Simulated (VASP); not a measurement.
Computed with r2SCAN meta-GGA, VASP's PBE PAW potentials (set 64) (plane waves; VASP).

VASP input:

File KPOINTS:
```
Automatic mesh
0
Gamma
5 5 5
0 0 0
```

**POSCAR**
```
CsSnBr3
1
    5.8373417025     0.0000000000     0.0000000000
    0.0000000000     5.8373417025     0.0000000000
    0.0000000000     0.0000000000     5.8373417025
Cs Sn Br
1 1 3
Direct
  0.0000000000   0.0000000000   0.0000000000
  0.5000000000   0.5000000000   0.5000000000
  0.5000000000   0.0000000000   0.5000000000
  0.0000000000   0.5000000000   0.5000000000
  0.5000000000   0.5000000000   0.0000000000
```

**INCAR**
```
SYSTEM = CsSnBr3
PREC = Accurate; ENCUT = 400; LREAL = .FALSE.
LASPH = .TRUE.; NBANDS = 78
EDIFF = 1E-7; NELM = 100; ALGO = Normal
LMAXMIX = 4; LMIXTAU = .TRUE.
ISMEAR = 0; SIGMA = 0.01
METAGGA = R2SCAN
LWAVE = .FALSE.; LCHARG = .FALSE.; NEDOS = 1001
LOPTICS = .TRUE.; LPEAD = .TRUE.; CSHIFT = 0.1
```

POTCAR, in this order: Cs_sv Sn_d Br (PBE.64 set). Program: vasp_std.

What VASP printed:

OSZICAR:
```
       N       E                     dE             d eps       ncg     rms          rms(c)
DAV:   1     0.263977293180E+03    0.26398E+03   -0.13532E+04  1596   0.457E+02
DAV:   2    -0.483660738266E+02   -0.31234E+03   -0.27794E+03  1696   0.169E+02
DAV:   3    -0.103351439364E+03   -0.54985E+02   -0.53476E+02  1804   0.607E+01
DAV:   4    -0.105231231629E+03   -0.18798E+01   -0.18761E+01  1824   0.121E+01
DAV:   5    -0.105258571740E+03   -0.27340E-01   -0.27337E-01  2088   0.149E+00    0.493E+00
DAV:   6    -0.100127778677E+03    0.51308E+01   -0.10707E+00  1820   0.468E+00    0.327E+00
DAV:   7    -0.943895878558E+02    0.57382E+01   -0.69285E-01  1760   0.243E+00    0.130E+00
DAV:   8    -0.956711949596E+02   -0.12816E+01   -0.23175E-01  1680   0.136E+00    0.451E-01
DAV:   9    -0.958033362893E+02   -0.13214E+00   -0.43458E-01  1592   0.189E+00    0.757E-01
DAV:  10    -0.962394107067E+02   -0.43607E+00   -0.11846E-01  1578   0.989E-01    0.431E-01
DAV:  11    -0.961445546633E+02    0.94856E-01   -0.48511E-02  1656   0.743E-01    0.145E-01
DAV:  12    -0.963320514355E+02   -0.18750E+00   -0.66612E-02  1614   0.846E-01    0.177E-01
DAV:  13    -0.963358997168E+02   -0.38483E-02   -0.93450E-03  1762   0.303E-01    0.184E-01
DAV:  14    -0.963364648782E+02   -0.56516E-03   -0.43460E-03  1650   0.202E-01    0.567E-02
DAV:  15    -0.963387828509E+02   -0.23180E-02   -0.11631E-03  1668   0.102E-01    0.513E-02
DAV:  16    -0.963387336480E+02    0.49203E-04   -0.13350E-04  1750   0.385E-02    0.333E-02
DAV:  17    -0.963388969644E+02   -0.16332E-03   -0.10764E-05  1732   0.102E-02    0.289E-02
DAV:  18    -0.963391258758E+02   -0.22891E-03   -0.77344E-05  1656   0.282E-02    0.135E-02
DAV:  19    -0.963391324098E+02   -0.65340E-05   -0.67486E-06  1734   0.917E-03    0.880E-03
DAV:  20    -0.963391391019E+02   -0.66921E-05   -0.22692E-06  1688   0.460E-03    0.659E-03
DAV:  21    -0.963391405517E+02   -0.14498E-05   -0.17411E-06  1674   0.450E-03    0.925E-04
DAV:  22    -0.963391417348E+02   -0.11831E-05   -0.74320E-07  1656   0.280E-03    0.129E-03
DAV:  23    -0.963391417967E+02   -0.61901E-07   -0.15921E-08  1656   0.372E-04
   1 F= -.96339142E+02 E0= -.96339142E+02  d E =-.268238E-25
 imaginary and real dielectric function
```

OUTCAR:
```
------------------------ aborting loop because EDIFF is reached ----------------------------------------
  FORCE on cell =-STRESS in cart. coord.  units (eV):
  Direction    XX          YY          ZZ          XY          YZ          ZX
  --------------------------------------------------------------------------------------
  Total       -0.3016176     -0.3016176     -0.3016176     -0.0000000      0.0000000      0.0000000
  in kB       -2.4295279     -2.4295279     -2.4295279     -0.0000000      0.0000000      0.0000000
  external PRESSURE =      -2.4295279 kB  Pullay stress =       0.0000000 kB
  volume of cell :      198.90
      direct lattice vectors                 reciprocal lattice vectors
     5.837341702  0.000000000  0.000000000     0.171310855  0.000000000  0.000000000
     0.000000000  5.837341702  0.000000000     0.000000000  0.171310855  0.000000000
     0.000000000  0.000000000  5.837341702     0.000000000  0.000000000  0.171310855
 POSITION                                       TOTAL-FORCE (eV/Angst)
 -----------------------------------------------------------------------------------
      0.00000      0.00000      0.00000         0.000000      0.000000      0.000000
      2.91867      2.91867      2.91867         0.000000      0.000000      0.000000
      2.91867      0.00000      2.91867         0.000000      0.000000      0.000000
      0.00000      2.91867      2.91867         0.000000      0.000000      0.000000
      2.91867      2.91867      0.00000         0.000000      0.000000      0.000000
 -----------------------------------------------------------------------------------
    total drift:                                0.000000      0.000000     -0.000000
  FREE ENERGIE OF THE ION-ELECTRON SYSTEM (eV)
  ---------------------------------------------------
  free  energy   TOTEN  =       -96.3391417967 eV

  energy  without entropy=      -96.3391417967  energy(sigma->0) =      -96.33914180

 plasma frequency squared (from intraband transitions) (eV^2)
  --------------------------------------------------------------------------------------
       0.000       0.000       0.000
       0.000       0.000       0.000
       0.000       0.000       0.000

 plasma frequency squared (from interband transitions, int dw w eps(2)(w)) (eV^2)
  --------------------------------------------------------------------------------------
     257.072       0.000      -0.000      -0.000      -0.000       0.000
      -0.000       0.000     257.072       0.000       0.000      -0.000
      -0.000      -0.000       0.000       0.000     257.072       0.000
```
(Selected blocks of OUTCAR.)

The dielectric response may not be converged in the k-mesh; for small gaps it tends to come out too large.

The structure comes from a computed database's CsSnBr3 entry (Pm-3m); how it stands against other phases isn't given here. It was relaxed first.
